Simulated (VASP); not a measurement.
# Rh in VASP: single point with LDA

Aim: the single point of Rh with LDA.

Program: VASP 6.6.1. These are calculated values, not measurements. Logs are shortened: lines on timing, memory, paths and dates and some standing lists are left out, and cuts for length are marked.

## (1) The cell of the first run

The cell holds a slab with vacuum, 8 atoms: a = 3.905 Å, b = 3.905 Å, c = 23.577 Å, α = 90.00°, β = 90.00°, γ = 90.00°.

## (2) Single point, LDA

Input file INCAR:

```
SYSTEM = Rh
ALGO     = Normal         ! electronic algorithm
DIPOL    = 0.5 0.5 0.498
EDIFF    = 1E-6           ! SCF threshold, eV
ENCUT    = 520            ! plane-wave cutoff, eV
IDIPOL   = 3            
ISIF     = 2              ! what is computed and relaxed
ISMEAR   = -1             ! smearing method
LASPH    = .True.         ! aspherical terms in the spheres
LCHARG   = .False.        ! write CHGCAR
LDIPOL   = .True.       
LREAL    = .False.        ! projectors in reciprocal space
LWAVE    = .False.        ! write WAVECAR
NBANDS   = 70             ! bands
NELM     = 100            ! most SCF steps
PREC     = Accurate       ! precision mode
SIGMA    = 0.1            ! smearing width, eV
```

Input file KPOINTS:

```
k-points
0
Gamma
  10 10 1
  0 0 0
```

Input file POSCAR:

```
Rh
1.0
    3.9050000000      0.0000000000      0.0000000000
    0.0000000000      3.9050000000      0.0000000000
    0.0000000000      0.0000000000     23.5770546782
Rh
8
Direct
    0.0000000000      0.5000000000      0.3817270699
    0.5000000000      0.0000000000      0.3817270699
    0.0000000000      0.0000000000      0.4605756900
    0.5000000000      0.5000000000      0.4605756900
    0.0000000000      0.5000000000      0.5376395713
    0.5000000000      0.0000000000      0.5376395713
    0.0000000000      0.0000000000      0.6103942866
    0.5000000000      0.5000000000      0.6103942866
```

Potentials or basis: VASP PAW LDA potentials, release 64 (Rh_pv).

Command:

```bash
$ cat potpaw_LDA.64/Rh_pv/POTCAR > POTCAR
$ mpirun -np 1 vasp_std > vasp.out
```

OUTCAR:

```text
SYSTEM = Rh
   EDIFF = 1E-6
   ENCUT = 520
   ISIF = 2
   ISMEAR = -1
   LASPH = .True.
   LREAL = .False.
   NELM = 100
   PREC = Accurate

 ion  position               nearest neighbor table
   1  0.000  0.500  0.382-   3 2.70   4 2.70   3 2.70   4 2.70   2 2.76   2 2.76   2 2.76   2 2.76

   2  0.500  0.000  0.382-   3 2.70   4 2.70   4 2.70   3 2.70   1 2.76   1 2.76   1 2.76   1 2.76

   3  0.000  0.000  0.461-   5 2.67   6 2.67   5 2.67   6 2.67   1 2.70   1 2.70   2 2.70   2 2.70
                             4 2.76   4 2.76   4 2.76   4 2.76
   4  0.500  0.500  0.461-   5 2.67   6 2.67   6 2.67   5 2.67   2 2.70   1 2.70   1 2.70   2 2.70
                             3 2.76   3 2.76   3 2.76   3 2.76
   5  0.000  0.500  0.538-   7 2.60   8 2.60   7 2.60   8 2.60   3 2.67   3 2.67   4 2.67   4 2.67
                             6 2.76   6 2.76   6 2.76   6 2.76
   6  0.500  0.000  0.538-   7 2.60   8 2.60   8 2.60   7 2.60   4 2.67   3 2.67   3 2.67   4 2.67
                             5 2.76   5 2.76   5 2.76   5 2.76
   7  0.000  0.000  0.610-   5 2.60   6 2.60   5 2.60   6 2.60   8 2.76   8 2.76   8 2.76   8 2.76

   8  0.500  0.500  0.610-   5 2.60   6 2.60   6 2.60   5 2.60   7 2.76   7 2.76   7 2.76   7 2.76

  LATTYP: Found a simple tetragonal cell.
 ALAT       =     3.9050000000
 C/A-ratio  =     6.0376580482

  Lattice vectors:

 A1 = (   3.9050000000,   0.0000000000,   0.0000000000)
 A2 = (   0.0000000000,   3.9050000000,   0.0000000000)
 A3 = (   0.0000000000,   0.0000000000,  23.5770546782)

Analysis of symmetry for initial positions (statically):
=====================================================================
 Subroutine PRICEL returns following result:

  LATTYP: Found a simple tetragonal cell.
 ALAT       =     2.7612519805
 C/A-ratio  =     8.5385378967

  Lattice vectors:

 A1 = (   1.9525000000,  -1.9525000000,   0.0000000000)
 A2 = (   1.9525000000,   1.9525000000,   0.0000000000)
 A3 = (   0.0000000000,   0.0000000000,  23.5770546782)

   2 primitive cells build up your supercell.

 Routine SETGRP: Setting up the symmetry group for a
 simple tetragonal supercell.

 Subroutine GETGRP returns: Found  8 space group operations
 (whereof  8 operations were pure point group operations)
 out of a pool of 16 trial point group operations.

The static configuration has the point symmetry C_4v.

Analysis of symmetry for dynamics (positions and initial velocities):
=====================================================================
 Subroutine PRICEL returns following result:

  LATTYP: Found a simple tetragonal cell.
 ALAT       =     2.7612519805
 C/A-ratio  =     8.5385378967

  Lattice vectors:

 A1 = (   1.9525000000,  -1.9525000000,   0.0000000000)
 A2 = (   1.9525000000,   1.9525000000,   0.0000000000)
 A3 = (   0.0000000000,   0.0000000000,  23.5770546782)

   2 primitive cells build up your supercell.

 Routine SETGRP: Setting up the symmetry group for a
 simple tetragonal supercell.

 Subroutine GETGRP returns: Found  8 space group operations
 (whereof  8 operations were pure point group operations)
 out of a pool of 16 trial point group operations.

The dynamic configuration has the point symmetry C_4v.

 Subroutine INISYM returns: Found  8 space group operations
 (whereof  8 operations are pure point group operations),
 and found     2 'primitive' translations

----------------------------------------------------------------------------------------

                                     Primitive cell

  volume of cell :     179.7635

  direct lattice vectors                    reciprocal lattice vectors
     1.952500000 -1.952500000  0.000000000     0.256081946 -0.256081946  0.000000000
     1.952500000  1.952500000  0.000000000     0.256081946  0.256081946  0.000000000
     0.000000000  0.000000000 23.577054678     0.000000000  0.000000000  0.042414119

  length of vectors
     2.761251981  2.761251981 23.577054678     0.362154561  0.362154561  0.042414119

  position of ions in fractional coordinates (direct lattice)
     0.500000000  0.500000000  0.381727070
     0.000000000  0.000000000  0.460575690
     0.500000000  0.500000000  0.537639571
     0.000000000  0.000000000  0.610394287

  ion indices of the primitive-cell ions
   primitive index   ion index
                 1           1
                 2           3
                 3           5
                 4           7

----------------------------------------------------------------------------------------

 KPOINTS: k-points

Automatic generation of k-mesh.
 Grid dimensions read from file:
 generate k-points for:   10   10    1

 Generating k-lattice:

  Cartesian coordinates                     Fractional coordinates (reciprocal lattice)
     0.025608195  0.000000000  0.000000000     0.100000000  0.000000000  0.000000000
     0.000000000  0.025608195  0.000000000     0.000000000  0.100000000  0.000000000
     0.000000000  0.000000000  0.042414119     0.000000000  0.000000000  1.000000000

  Length of vectors
     0.025608195  0.025608195  0.042414119

  Shift w.r.t. Gamma in fractional coordinates (k-lattice)
     0.000000000  0.000000000  0.000000000

 Subroutine IBZKPT returns following result:
 ===========================================

 Found     21 irreducible k-points:

 Following reciprocal coordinates:
            Coordinates               Weight
  0.000000  0.000000  0.000000      1.000000
  0.100000  0.000000  0.000000      4.000000
  0.200000  0.000000  0.000000      4.000000
  0.300000  0.000000  0.000000      4.000000
  0.400000  0.000000  0.000000      4.000000
  0.500000  0.000000  0.000000      2.000000
[... 13 lines left out ...]
  0.500000  0.400000  0.000000      4.000000
  0.500000  0.500000  0.000000      1.000000
   k-points           NKPTS =     21   k-points in BZ     NKDIM =     21   number of bands    NBANDS=     70
   number of dos      NEDOS =    301   number of ions     NIONS =      8
   total plane-waves  NPLWV = 162000
   dimension x,y,z NGX =    30 NGY =   30 NGZ =  180
   dimension x,y,z NGXF=    60 NGYF=   60 NGZF=  360
   ions per type =               8
   NGX,Y,Z   is equivalent  to a cutoff of  12.77, 12.77, 12.69 a.u.
   NGXF,Y,Z  is equivalent  to a cutoff of  25.54, 25.54, 25.38 a.u.
 SYSTEM =  Rh
   PREC   = accura    normal or accurate (medium, high low for compatibility)
   ISTART =      0    job   : 0-new  1-cont  2-samecut
   ICHARG =      2    charge: 1-file 2-atom 10-const
   ISPIN  =      1    spin polarized calculation?
   LNONCOLLINEAR =      F non collinear calculations
   LSORBIT =      F    spin-orbit coupling
   LASPH  =      T    aspherical Exc in radial PAW
   ENCUT  =  520.0 eV  38.22 Ry    6.18 a.u.   7.26  7.26 43.84*2*pi/ulx,y,z
   NELM   =    100;   NELMIN=  2; NELMDL= -5     # of ELM steps
   EDIFF  = 0.1E-05   stopping-criterion for ELM
   LREAL  =      F    real-space projection
[... 7 lines left out ...]
   TEBEG  =    0.0;   TEEND  =   0.0 temperature during run
   PSTRESS=    0.0 pullay stress
   NELECT =     120.0000    total number of electrons
   NUPDOWN=      -1.0000    fix difference up-down
   EMIN   =  10.00;   EMAX   =-10.00  energy-range for DOS
   EFERMI =   0.00;   METHOD = LEGACY
   ISMEAR =    -1;   SIGMA  =   0.10  broadening in eV -4-tet -1-fermi 0-gaus
   EFERMI_NEDOS =   21; number of points for ismear=-14 and -15
   IALGO  =     38    algorithm
   IMIX   =      4    mixing-type and parameters
     AMIX     =   0.40;   BMIX     =  1.00
     AMIX_MAG =   1.60;   BMIX_MAG =  1.00
  volume/ion in A,a.u.               =      44.94       303.28
  Fermi-wavevector in a.u.,A,eV,Ry     =   1.135598  2.145969 17.545846  1.289583
  Thomas-Fermi vector in A             =   2.272303
   LORBIT       =      0    0 simple, 1 ext, 2 COOP (PROOUT), +10 PAW based schemes
   GGA     = CA    functional components
   LHFCALC =     F    Hartree Fock is set to
   AEXX    =    0.0000 exact exchange contribution
   IVDW    =     0    specifies the selected vdW correction
   LEPSILON=     F    determine dielectric tensor
   LRPA    =     F    only Hartree local field effects (RPA)
 non-spin polarized calculation
  energy-cutoff  :      520.00
  volume of cell :      359.53
 maximum number of plane-waves:      9740
 NGX is ok and might be reduce to    30
   NGX = 15   NGY = 15   NGZ = 87

 dipolmoment           0.000000      0.000000     -0.000583 electrons x Angstroem

 number of electron     120.0000020 magnetization

 dipolmoment           0.000000      0.000000      0.001913 electrons x Angstroem

 Free energy of the ion-electron system (eV)
  ---------------------------------------------------
  ext. energy  EPLUGINS =         0.00000000
  ---------------------------------------------------
  free energy    TOTEN  =       -63.34191184 eV

  energy without entropy =      -62.82779196  energy(sigma->0) =      -63.08485190

 E-fermi :  -0.2060     XC(G=0):  -5.3061

 val. band max:       -0.2130205436   @ k =   0.5000   0.3000   0.0000
 cond. band min:      -0.2053223544   @ k =   0.5000   0.4000   0.0000
 fundamental gap:      0.0076981892
 Fermi energy:        -0.2060213159

 k-point     1 :       0.0000    0.0000    0.0000
  band No.  band energies     occupation
      1     -47.0350      2.00000
      2     -47.0350      2.00000
      3     -46.9675      2.00000
      4     -46.7607      2.00000
      5     -46.7222      2.00000
      6     -46.7222      2.00000
[... 62 lines left out ...]
     69       2.9913      0.00000
     70       3.9167      0.00000

 k-point     2 :       0.1000    0.0000    0.0000
  band No.  band energies     occupation
      1     -47.0272      2.00000
      2     -47.0269      2.00000
      3     -46.9647      2.00000
      4     -46.7873      2.00000
      5     -46.7323      2.00000
      6     -46.7243      2.00000
[... 62 lines left out ...]
     69       3.3763      0.00000
     70       3.3943      0.00000

 k-point     3 :       0.2000    0.0000    0.0000
  band No.  band energies     occupation
      1     -47.0047      2.00000
      2     -47.0041      2.00000
      3     -46.9567      2.00000
      4     -46.8237      2.00000
      5     -46.7672      2.00000
      6     -46.7470      2.00000
[... 1303 lines left out ...]
     69       2.2963      0.00000
     70       2.2963      0.00000

 k-point    21 :       0.5000    0.5000    0.0000
  band No.  band energies     occupation
      1     -47.0769      2.00000
      2     -47.0769      2.00000
      3     -46.9947      2.00000
      4     -46.9947      2.00000
      5     -46.6894      2.00000
      6     -46.6894      2.00000
[... 62 lines left out ...]
     69       2.3470      0.00000
     70       2.3470      0.00000

------------------------ aborting loop because EDIFF is reached ----------------------------------------

 vacuum level on the upper side and lower side of the slab       (xc-potential included)        -0.168        -0.189

  FORCE on cell =-STRESS in cart. coord.  units (eV):
  Direction    XX          YY          ZZ          XY          YZ          ZX
  --------------------------------------------------------------------------------------
  -------------------------------------------------------------------------------------
  Total      -17.0525238    -17.0525238     -3.5481085      0.0000000      0.0000000      0.0000000
  in kB      -75.9919552    -75.9919552    -15.8116011      0.0000000      0.0000000      0.0000000
  external PRESSURE =     -55.9318371 kB  Pullay stress =       0.0000000 kB

 VOLUME and BASIS-vectors are now :
 -----------------------------------------------------------------------------
  energy-cutoff  :      520.00
  volume of cell :      359.53
      direct lattice vectors                 reciprocal lattice vectors
     3.905000000  0.000000000  0.000000000     0.256081946  0.000000000  0.000000000
     0.000000000  3.905000000  0.000000000     0.000000000  0.256081946  0.000000000
     0.000000000  0.000000000 23.577054678     0.000000000  0.000000000  0.042414119

 POSITION                                       TOTAL-FORCE (eV/Angst)
 -----------------------------------------------------------------------------------
      0.00000      1.95250      9.00000         0.000000      0.000000      1.024247
      1.95250      0.00000      9.00000         0.000000      0.000000      1.024247
      0.00000      0.00000     10.85902         0.000000      0.000000     -1.063694
      1.95250      1.95250     10.85902         0.000000     -0.000000     -1.063694
      0.00000      1.95250     12.67596         0.000000     -0.000000     -0.010194
      1.95250      0.00000     12.67596         0.000000      0.000000     -0.010194
      0.00000      0.00000     14.39130         0.000000      0.000000      0.049641
      1.95250      1.95250     14.39130        -0.000000     -0.000000      0.049641
 -----------------------------------------------------------------------------------
    total drift:                                0.000000     -0.000000     -0.001394

  FREE ENERGIE OF THE ION-ELECTRON SYSTEM (eV)
  ---------------------------------------------------
  free  energy   TOTEN  =       -63.3419118406 eV

  energy  without entropy=      -62.8277919620  energy(sigma->0) =      -63.08485190

 vacuum level on the upper side and lower side of the slab         5.125         5.105
```

Wall time 19 min (1 thread of Intel Xeon Platinum 8259CL at 2.50GHz (Skylake/Cascade Lake), shared host); peak memory 0.53 GiB.

Results:

```
Free energy            : -63.3419 eV
Largest force          : 1.064 eV/Å
Band gap on the k mesh : zero (bands 60 and 61 overlap by 0.68 eV)
```

Forces in eV/Å, atoms in the order of the input:
```
Rh   0.000  0.000  1.024
Rh   0.000  0.000  1.024
Rh   0.000  0.000 -1.064
Rh   0.000  0.000 -1.064
Rh   0.000  0.000 -0.010
Rh   0.000  0.000 -0.010
Rh   0.000  0.000  0.050
Rh   0.000  0.000  0.050
```
